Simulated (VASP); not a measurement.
# ScTlO3 (Pm-3m) in VASP: further runs

ScTlO3 is run at these levels: PBEsol; tasks: single point.

All numbers are computed with VASP 6.6.1; they aren't measurements. Logs are shortened: lines on timing, memory, paths and dates and some standing lists are left out, and cuts for length are marked.

**1. The cell of the first run**

It takes space group Pm-3m (No. 221, cubic). The conventional cell has a = 4.049 Å, b = 4.049 Å, c = 4.049 Å, α = 90.00°, β = 90.00°, γ = 90.00°. Within 3.8 Å of Tl (site symmetry m-3m) lie 12 O at 2.86 Å and 8 Sc at 3.51 Å. Sc (site symmetry m-3m) has 6 O at 2.02 Å within 2.7 Å. O (site symmetry 4/mmm) has 2 Sc at 2.02 Å within 2.7 Å.

**2. Single point, PBEsol**

Contents of INCAR:

```
ALGO = Normal
EDIFF = 1E-6
ENCUT = 600
GGA = PS
GGA_COMPAT = False
ISIF = 2
ISMEAR = 0
LASPH = True
LCHARG = False
LREAL = False
LWAVE = False
NBANDS = 29
NELM = 120
PREC = Accurate
SIGMA = 0.05
```

Contents of KPOINTS:

```
k-points
0
Gamma
  4 4 4
```

Contents of POSCAR:

```
ScTlO3
1.0
    4.0488193590      0.0000000000      0.0000000000
    0.0000000000      4.0488193590      0.0000000000
    0.0000000000      0.0000000000      4.0488193590
Tl Sc O
1 1 3
Direct
    0.0000000000      0.0000000000      0.0000000000
    0.5000000000      0.5000000000      0.5000000000
    0.5000000000      0.5000000000      0.0000000000
    0.5000000000      0.0000000000      0.5000000000
    0.0000000000      0.5000000000      0.5000000000
```

Potentials or basis: VASP PAW PBE potentials, release 64 (Tl_d, Sc_sv, O).

Command:

```console
$ cat potpaw_PBE.64/Tl_d/POTCAR potpaw_PBE.64/Sc_sv/POTCAR potpaw_PBE.64/O/POTCAR > POTCAR
$ mpirun -np 1 vasp_std > vasp.out
```

OUTCAR:

```text
EDIFF = 1E-6
   ENCUT = 600
   GGA = PS
   ISIF = 2
   ISMEAR = 0
   LASPH = True
   LREAL = False
   NELM = 120
   PREC = Accurate

 ion  position               nearest neighbor table
   1  0.000  0.000  0.000-   3 2.86   4 2.86   5 2.86   4 2.86   5 2.86   3 2.86   5 2.86   5 2.86
                             3 2.86   4 2.86   4 2.86   3 2.86   2 3.51   2 3.51   2 3.51   2 3.51
   2  0.500  0.500  0.500-   3 2.02   4 2.02   5 2.02   3 2.02   4 2.02   5 2.02   1 3.51   1 3.51
                             1 3.51   1 3.51   1 3.51   1 3.51   1 3.51   1 3.51
   3  0.500  0.500  0.000-   2 2.02   2 2.02   1 2.86   1 2.86   1 2.86   1 2.86
   4  0.500  0.000  0.500-   2 2.02   2 2.02   1 2.86   1 2.86   1 2.86   1 2.86
   5  0.000  0.500  0.500-   2 2.02   2 2.02   1 2.86   1 2.86   1 2.86   1 2.86

  LATTYP: Found a simple cubic cell.
 ALAT       =     4.0488193590

  Lattice vectors:

 A1 = (   4.0488193590,   0.0000000000,   0.0000000000)
 A2 = (   0.0000000000,   4.0488193590,   0.0000000000)
 A3 = (   0.0000000000,   0.0000000000,   4.0488193590)

Analysis of symmetry for initial positions (statically):
=====================================================================
 Subroutine PRICEL returns:
 Original cell was already a primitive cell.

 Routine SETGRP: Setting up the symmetry group for a
 simple cubic supercell.

 Subroutine GETGRP returns: Found 48 space group operations
 (whereof 48 operations were pure point group operations)
 out of a pool of 48 trial point group operations.

The static configuration has the point symmetry O_h .

Analysis of symmetry for dynamics (positions and initial velocities):
=====================================================================
 Subroutine PRICEL returns:
 Original cell was already a primitive cell.

 Routine SETGRP: Setting up the symmetry group for a
 simple cubic supercell.

 Subroutine GETGRP returns: Found 48 space group operations
 (whereof 48 operations were pure point group operations)
 out of a pool of 48 trial point group operations.

The dynamic configuration has the point symmetry O_h .

 Subroutine INISYM returns: Found 48 space group operations
 (whereof 48 operations are pure point group operations),
 and found     1 'primitive' translations

----------------------------------------------------------------------------------------

                                     Primitive cell

  volume of cell :      66.3720
[... 80 lines left out ...]
   EDIFF  = 0.1E-05   stopping-criterion for ELM
   LREAL  =      F    real-space projection
   EDIFFG = 0.1E-04   stopping-criterion for IOM
   NSW    =      0    number of steps for IOM
   IBRION =     -1    ionic relax: 0-MD 1-quasi-New 2-CG
   NFREE  =      0    steps in history (QN), initial steepest desc. (CG)
   ISIF   =      2    stress and relaxation
   ISYM   =      2    0-nonsym 1-usesym 2-fastsym
   POTIM  = 0.5000    time-step for ionic-motion
   TEBEG  =    0.0;   TEEND  =   0.0 temperature during run
   PSTRESS=    0.0 pullay stress
   NELECT =      42.0000    total number of electrons
   NUPDOWN=      -1.0000    fix difference up-down
   EMIN   =  10.00;   EMAX   =-10.00  energy-range for DOS
   EFERMI =   0.00;   METHOD = LEGACY
   ISMEAR =     0;   SIGMA  =   0.05  broadening in eV -4-tet -1-fermi 0-gaus
   EFERMI_NEDOS =   21; number of points for ismear=-14 and -15
   IALGO  =     38    algorithm
   IMIX   =      4    mixing-type and parameters
     AMIX     =   0.40;   BMIX     =  1.00
     AMIX_MAG =   1.60;   BMIX_MAG =  1.00
  volume/ion in A,a.u.               =      13.27        89.58
  Fermi-wavevector in a.u.,A,eV,Ry     =   1.405496  2.656002 26.877196  1.975418
  Thomas-Fermi vector in A             =   2.527951
   LORBIT       =      0    0 simple, 1 ext, 2 COOP (PROOUT), +10 PAW based schemes
   GGA     = PS    functional components
   LHFCALC =     F    Hartree Fock is set to
   AEXX    =    0.0000 exact exchange contribution
   IVDW    =     0    specifies the selected vdW correction
   LEPSILON=     F    determine dielectric tensor
   LRPA    =     F    only Hartree local field effects (RPA)
 non-spin polarized calculation
 Gauss-broadening in eV      SIGMA  =   0.05
  energy-cutoff  :      600.00
  volume of cell :       66.37
 maximum number of plane-waves:      2272
   NGX = 17   NGY = 17   NGZ = 17

 number of electron      42.0000027 magnetization

 Free energy of the ion-electron system (eV)
  ---------------------------------------------------
  ext. energy  EPLUGINS =         0.00000000
  ---------------------------------------------------
  free energy    TOTEN  =       -33.04602869 eV

  energy without entropy =      -33.03770641  energy(sigma->0) =      -33.04186755

 E-fermi :   3.3185     XC(G=0): -11.3108

 val. band max:        3.3013066570   @ k =   0.2500   0.0000   0.0000
 cond. band min:       3.3316244172   @ k =   0.0000   0.0000   0.0000
 fundamental gap:      0.0303177602
 Fermi energy:         3.3184675142

 k-point     1 :       0.0000    0.0000    0.0000
  band No.  band energies     occupation
      1     -42.5269      2.00000
      2     -21.4236      2.00000
      3     -21.4236      2.00000
      4     -21.4236      2.00000
      5     -13.3204      2.00000
      6     -12.4454      2.00000
[... 309 lines left out ...]
     28      11.1669      0.00000
     29      14.5418      0.00000

------------------------ aborting loop because EDIFF is reached ----------------------------------------

  FORCE on cell =-STRESS in cart. coord.  units (eV):
  Direction    XX          YY          ZZ          XY          YZ          ZX
  --------------------------------------------------------------------------------------
  -------------------------------------------------------------------------------------
  Total        0.4977446      0.4977446      0.4977446      0.0000000      0.0000000      0.0000000
  in kB       12.0152270     12.0152270     12.0152270      0.0000000      0.0000000      0.0000000
  external PRESSURE =      12.0152270 kB  Pullay stress =       0.0000000 kB

 VOLUME and BASIS-vectors are now :
 -----------------------------------------------------------------------------
  energy-cutoff  :      600.00
  volume of cell :       66.37
      direct lattice vectors                 reciprocal lattice vectors
     4.048819359  0.000000000  0.000000000     0.246985581  0.000000000  0.000000000
     0.000000000  4.048819359  0.000000000     0.000000000  0.246985581  0.000000000
     0.000000000  0.000000000  4.048819359     0.000000000  0.000000000  0.246985581

 POSITION                                       TOTAL-FORCE (eV/Angst)
 -----------------------------------------------------------------------------------
      0.00000      0.00000      0.00000         0.000000      0.000000      0.000000
      2.02441      2.02441      2.02441         0.000000      0.000000      0.000000
      2.02441      2.02441      0.00000         0.000000      0.000000      0.000000
      2.02441      0.00000      2.02441         0.000000      0.000000      0.000000
      0.00000      2.02441      2.02441         0.000000      0.000000      0.000000
 -----------------------------------------------------------------------------------
    total drift:                                0.000000     -0.000000     -0.000000

  FREE ENERGIE OF THE ION-ELECTRON SYSTEM (eV)
  ---------------------------------------------------
  free  energy   TOTEN  =       -33.0460286874 eV

  energy  without entropy=      -33.0377064056  energy(sigma->0) =      -33.04186755
```

Run time: 17 s. Hardware: 1 thread of Intel Xeon Platinum 8488C (Sapphire Rapids), shared host; peak memory 0.18 GiB.

Results:

| Property | Result |
| --- | --- |
| Free energy | -33.0460 eV |
| Pressure | 1.2 GPa |
| Band gap on the k mesh | zero (bands 21 and 22 overlap by 0.28 eV) |

Caveat: the k points lie up to 0.39 Å⁻¹ apart; semilocal functionals underestimate gaps, and a narrow one can read as zero; the PAW data sets were made with another functional, which shifts forces and pressure a little; spin-orbit coupling is left out, which moves the levels of the heavy elements.

**3. Single point, PBEsol**

This run uses another cell than the first one, of 14.07 Å³/atom.

Contents of INCAR:

```
ALGO     = Normal         # electronic algorithm
EDIFF    = 1E-6           # SCF threshold, eV
ENCUT    = 600            # plane-wave cutoff, eV
GGA      = PS             # functional
GGA_COMPAT= F            
ISIF     = 2              # what is computed and relaxed
ISMEAR   = 0              # smearing method
LASPH    = T              # aspherical terms in the spheres
LCHARG   = F              # write CHGCAR
LREAL    = F              # projectors in reciprocal space
LWAVE    = F              # write WAVECAR
NBANDS   = 29             # bands
NELM     = 120            # most SCF steps
PREC     = Accurate       # precision mode
SIGMA    = 0.05           # smearing width, eV
```

KPOINTS is that of step 2.

POSCAR: that of step 2 with these lines changed.

```diff
@@ -2,5 +2,5 @@
 1.0
-    4.0488193590      0.0000000000      0.0000000000
-    0.0000000000      4.0488193590      0.0000000000
-    0.0000000000      0.0000000000      4.0488193590
+    4.1277506261      0.0000000000      0.0000000000
+    0.0000000000      4.1277506261      0.0000000000
+    0.0000000000      0.0000000000      4.1277506261
 Tl Sc O
```

Potentials or basis: VASP PAW PBE potentials, release 64 (Tl_d, Sc_sv, O).

Command:

```console
$ cat potpaw_PBE.64/Tl_d/POTCAR potpaw_PBE.64/Sc_sv/POTCAR potpaw_PBE.64/O/POTCAR > POTCAR
$ mpirun -np 1 vasp_std > vasp.out
```

Run time: 27 s. Hardware: 1 thread of Intel Xeon Platinum 8488C (Sapphire Rapids), shared host; peak memory 0.21 GiB.

It converged, with:

| Item | Value |
| --- | --- |
| Free energy | -32.9976 eV |
| Pressure | -5.2 GPa |
| Band gap on the k mesh | zero (bands 21 and 22 overlap by 0.31 eV) |

Levels at points of the mesh, in eV from the Fermi level:
| k point | band 19 | band 20 | band 21 | band 22 | band 23 | band 24 |
| --- | --- | --- | --- | --- | --- | --- |
| (0.00, 0.00, 0.00) | -0.62 | 0.00 | 0.00 | 0.00 | 5.09 | 5.09 |
| (0.50, 0.00, 0.00) | -0.73 | -0.05 | -0.05 | 1.12 | 4.21 | 5.10 |
| (0.50, 0.50, 0.00) | -1.26 | -0.70 | 0.31 | 0.33 | 6.06 | 6.06 |
| (0.50, 0.50, 0.50) | -2.44 | 0.26 | 0.26 | 0.26 | 7.21 | 7.21 |

Caveat: the k points lie up to 0.38 Å⁻¹ apart; semilocal functionals underestimate gaps, and a narrow one can read as zero; the PAW data sets were made with another functional, which shifts forces and pressure a little; spin-orbit coupling is left out, which moves the levels of the heavy elements.

**4. Single point, PBEsol**

This run uses another cell than the first one, of 15.90 Å³/atom.

Contents of INCAR:

```
  PREC = Accurate
  ENCUT = 600
  EDIFF = 1E-6
  ISMEAR = 0
  SIGMA = 0.05
  LREAL = False
  LASPH = True
  NELM = 120
  ALGO = Normal
  ISIF = 2
  LWAVE = False
  LCHARG = False
  GGA = PS
  NBANDS = 29
  GGA_COMPAT = False
```

Contents of KPOINTS:

```
regular mesh
0
Gamma
  4 4 4
```

POSCAR: that of step 3 with these lines changed.

```diff
@@ -2,5 +2,5 @@
 1.0
-    4.1277506261      0.0000000000      0.0000000000
-    0.0000000000      4.1277506261      0.0000000000
-    0.0000000000      0.0000000000      4.1277506261
+    4.3000000000      0.0000000000      0.0000000000
+    0.0000000000      4.3000000000      0.0000000000
+    0.0000000000      0.0000000000      4.3000000000
 Tl Sc O
```

Command:

```console
$ cat potpaw_PBE.64/Tl_d/POTCAR potpaw_PBE.64/Sc_sv/POTCAR potpaw_PBE.64/O/POTCAR > POTCAR
$ mpirun -np 1 vasp_std > vasp.out
```

Wall time 31 s (1 thread of Intel Xeon Platinum 8488C (Sapphire Rapids), shared host); peak memory 0.21 GiB.

The run converged. Its results:

* Free energy: -32.4447 eV
* Pressure: -13.6 GPa
* Band gap on the k mesh: zero (bands 21 and 22 overlap by 0.33 eV)

Levels at points of the mesh, in eV from the Fermi level:
```csv
k point,band 19,band 20,band 21,band 22,band 23,band 24
"(0.00, 0.00, 0.00)",-0.44,-0.04,-0.04,-0.04,4.73,4.73
"(0.50, 0.00, 0.00)",-0.55,-0.07,-0.07,0.82,4.07,4.75
"(0.50, 0.50, 0.00)",-1.00,-0.78,0.10,0.31,5.68,5.68
"(0.50, 0.50, 0.50)",-2.10,0.28,0.28,0.28,6.43,6.43
```

Caveat: the k points lie up to 0.37 Å⁻¹ apart; semilocal functionals underestimate gaps, and a narrow one can read as zero; the PAW data sets were made with another functional, which shifts forces and pressure a little; spin-orbit coupling is left out, which moves the levels of the heavy elements.

**5. The runs side by side**

| cell | gap on the mesh (eV) | pressure (GPa) |
| --- | --- | --- |
| a = 4.049 Å, 5 atoms | none | 1.2 |
| a = 4.128 Å, 5 atoms | none | -5.2 |
| a = 4.300 Å, 5 atoms | none | -13.6 |

Alike in all rows: task single point; level PBEsol; potentials or basis VASP PAW PBE potentials, release 64 (Tl_d, Sc_sv, O); no spin polarisation; k mesh 4 × 4 × 4; cutoff (eV) 600; smearing gaussian 0.05 eV.

Caveats: all runs use coarse meshes; semilocal functionals underestimate gaps, and a narrow one can read as zero; the PAW data sets were made with another functional, which shifts forces and pressure a little; spin-orbit coupling is left out, which moves the levels of the heavy elements.

Absolute energies hang on the potentials; compare differences alone.

The gap in the log of VASP goes by the Fermi energy; the results here count the filled bands.